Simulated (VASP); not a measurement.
All values below come from PBEsol GGA, VASP's PBE PAW potentials (set 64) (plane waves; VASP).

Input for VASP

POSCAR:
```
NbC
1
    0.0000000000     2.2350000000     2.2350000000
    2.2350000000     0.0000000000     2.2350000000
    2.2350000000     2.2350000000     0.0000000000
Nb C
1 1
Direct
  0.0000000000   0.0000000000   0.0000000000
  0.5000000000   0.5000000000   0.5000000000
```

KPOINTS:
```
Automatic mesh
0
Gamma
13 13 13
0 0 0
```

INCAR:
```
ALGO = Normal
EDIFF = 1E-6
EDIFFG = -0.01
ENCUT = 520
GGA = PS
IBRION = 2
ISIF = 3
ISMEAR = 1
LASPH = .TRUE.
LCHARG = .FALSE.
LMAXMIX = 4
LREAL = .FALSE.
LWAVE = .FALSE.
NELM = 100
NSW = 60
PREC = Accurate
SIGMA = 0.1
SYSTEM = NbC
```

POTCAR, in this order: Nb_sv C (PBE.64 set). Program: vasp_std.

Problem. Estimate the energy per atom (σ→0), volume per atom, band gap (on the k-mesh).

Solution. 
| Property | Result |
|---|---|
| energy per atom (σ→0) | -10.930 eV/atom |
| band gap (on the k-mesh) | none (metal, semimetal or under 0.01 eV) |
| volume per atom | 11.00 Å^3/atom |

### OSZICAR
```
...
DAV:   4    -0.218576498724E+02   -0.11382E-02   -0.12432E-02  3528   0.974E-01    0.280E-01
DAV:   5    -0.218592057406E+02   -0.15559E-02   -0.14132E-03  3716   0.297E-01    0.142E-01
DAV:   6    -0.218599624916E+02   -0.75675E-03   -0.22681E-03  3752   0.402E-01    0.209E-02
DAV:   7    -0.218599576158E+02    0.48758E-05   -0.73544E-05  2380   0.768E-02    0.136E-02
DAV:   8    -0.218599555178E+02    0.20980E-05   -0.14358E-05  3504   0.420E-02    0.118E-02
DAV:   9    -0.218599572839E+02   -0.17661E-05   -0.14941E-06  1520   0.178E-02    0.104E-03
DAV:  10    -0.218599573229E+02   -0.39000E-07   -0.17241E-07  1188   0.647E-03
   3 F= -.21859957E+02 E0= -.21860147E+02  d E =-.481974E-02
```

The compound is NbC in the rock salt structure. This run relaxes it. Symmetry was kept, so distortions that lower it aren't found. The electron count is odd and the run is not spin-polarised, which forces a metal.
